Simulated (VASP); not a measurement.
Level of theory: PBE GGA, VASP's PBE PAW potentials (set 64) (plane waves; VASP).

A VASP calculation is set up with these files.

File POSCAR:
```
Al16
5.7074360
  0.9999999792   0.0000000000   0.0000000000
  0.4999999023   0.8660254221   0.0000000000
  0.0000000000   0.0000000000   3.6690645263
Al
16
Direct
  0.0000000000   0.0000000000   0.3285563551
  0.5000000000   0.0000000000   0.3285563551
  0.0000000000   0.5000000000   0.3285563551
  0.5000000000   0.5000000000   0.3285563551
  0.1666670000   0.1666670000   0.4431597706
  0.6666670000   0.1666670000   0.4431597706
  0.1666670000   0.6666670000   0.4431597706
  0.6666670000   0.6666670000   0.4431597706
  0.8333330000   0.3333330000   0.5568402294
  0.3333330000   0.3333330000   0.5568402294
  0.8333330000   0.8333330000   0.5568402294
  0.3333330000   0.8333330000   0.5568402294
  0.0000000000   0.0000000000   0.6714436449
  0.5000000000   0.0000000000   0.6714436449
  0.0000000000   0.5000000000   0.6714436449
  0.5000000000   0.5000000000   0.6714436449
```

### INCAR
```
SYSTEM = Al16
PREC = Normal
ENCUT = 400
EDIFF = 1E-6
NELM = 100
ALGO = Normal
LREAL = .FALSE.
LASPH = .TRUE.
ISMEAR = 1
SIGMA = 0.1
GGA = PE
LWAVE = .FALSE.
LCHARG = .FALSE.
NELMIN = 4
LDIPOL = .TRUE.
IDIPOL = 3
DIPOL = 0.5 0.5 0.5
LVHAR = .TRUE.
LORBIT = 11
```

### KPOINTS
```
Automatic mesh
0
Gamma
5 5 1
0 0 0
```

POTCAR, in this order: Al (PBE.64 set). Program: vasp_std. Read from the step before: WAVECAR.

The run wrote:

File OSZICAR:
```
       N       E                     dE             d eps       ncg     rms          rms(c)
DAV:   1    -0.570935106741E+02   -0.57094E+02   -0.98131E-05   348   0.371E-02    0.110E-02
DAV:   2    -0.570934930480E+02    0.17626E-04   -0.11060E-04   347   0.415E-02    0.350E-03
DAV:   3    -0.570934923214E+02    0.72661E-06   -0.11330E-05   339   0.141E-02    0.114E-03
DAV:   4    -0.570934927410E+02   -0.41965E-06   -0.17967E-06   275   0.491E-03
   1 F= -.57093493E+02 E0= -.57096822E+02  d E =0.998823E-02
```

### OUTCAR
```
------------------------ aborting loop because EDIFF is reached ----------------------------------------
  FORCE on cell =-STRESS in cart. coord.  units (eV):
  Direction    XX          YY          ZZ          XY          YZ          ZX
  --------------------------------------------------------------------------------------
  Total       -7.3589099     -7.3589106     -0.1527974      0.0000007     -0.0000000     -0.0000000
  in kB      -19.9579044    -19.9579061     -0.4143977      0.0000020     -0.0000000     -0.0000000
  external PRESSURE =     -13.4434027 kB  Pullay stress =       0.0000000 kB
  volume of cell :      590.76
      direct lattice vectors                 reciprocal lattice vectors
     5.707435881  0.000000000  0.000000000     0.175210028 -0.101157535  0.000000000
     2.853717442  4.942784671  0.000000000     0.000000000  0.202315105  0.000000000
     0.000000000  0.000000000 20.940950964     0.000000000  0.000000000  0.047753323
 POSITION                                       TOTAL-FORCE (eV/Angst)
 -----------------------------------------------------------------------------------
      0.00000      0.00000      6.88028        -0.000000      0.000000      0.010389
      2.85372      0.00000      6.88028        -0.000000      0.000000      0.010389
      1.42686      2.47139      6.88028        -0.000000      0.000000      0.010389
      4.28058      2.47139      6.88028        -0.000000      0.000000      0.010389
      1.42686      0.82380      9.28019         0.000000      0.000000     -0.020305
      4.28058      0.82380      9.28019         0.000000     -0.000000     -0.020305
      2.85372      3.29519      9.28019        -0.000000      0.000000     -0.020305
      5.70744      3.29519      9.28019        -0.000000     -0.000000     -0.020305
      5.70743      1.64759     11.66076         0.000000      0.000000      0.020305
      2.85371      1.64759     11.66076         0.000000     -0.000000      0.020305
      7.13429      4.11899     11.66076         0.000000      0.000000      0.020305
      4.28057      4.11899     11.66076         0.000000     -0.000000      0.020305
      0.00000      0.00000     14.06067        -0.000000      0.000000     -0.010389
      2.85372      0.00000     14.06067        -0.000000      0.000000     -0.010389
      1.42686      2.47139     14.06067        -0.000000      0.000000     -0.010389
      4.28058      2.47139     14.06067        -0.000000      0.000000     -0.010389
 -----------------------------------------------------------------------------------
    total drift:                               -0.000000     -0.000000      0.000000
  FREE ENERGIE OF THE ION-ELECTRON SYSTEM (eV)
  ---------------------------------------------------
  free  energy   TOTEN  =       -57.0934927410 eV

  energy  without entropy=      -57.1034809743  energy(sigma->0) =      -57.09682215

 total charge

# of ion       s       p       d       tot
------------------------------------------
    1        0.453   0.303   0.000   0.755
    2        0.453   0.303   0.000   0.755
    3        0.453   0.303   0.000   0.755
    4        0.453   0.303   0.000   0.755
    5        0.437   0.330   0.000   0.766
    6        0.437   0.330   0.000   0.766
    7        0.437   0.330   0.000   0.766
    8        0.437   0.330   0.000   0.766
    9        0.437   0.330   0.000   0.766
   10        0.437   0.330   0.000   0.766
   11        0.437   0.330   0.000   0.766
   12        0.437   0.330   0.000   0.766
   13        0.453   0.303   0.000   0.755
   14        0.453   0.303   0.000   0.755
   15        0.453   0.303   0.000   0.755
   16        0.453   0.303   0.000   0.755
--------------------------------------------------
tot          7.115   5.059   0.000  12.175
```
(Selected blocks of OUTCAR.)

The cell is a thin slab with vacuum, built from Al (fcc): (111) face.
